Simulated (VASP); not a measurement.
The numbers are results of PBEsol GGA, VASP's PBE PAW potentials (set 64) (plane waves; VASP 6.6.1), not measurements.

Gaps are without spin-orbit coupling.

Question: Order these relaxed crystals by band gap, smallest first: NaTlO, P6_3mc (186); NaF, Fm-3m (225); Zn2SeS, P-4m2 (115); MoTe2, P6_3/mmc (194).

Answer: MoTe2, P6_3/mmc (194) (0.72 eV), NaTlO, P6_3mc (186) (0.85 eV), Zn2SeS, P-4m2 (115) (1.56 eV), NaF, Fm-3m (225) (6.17 eV)
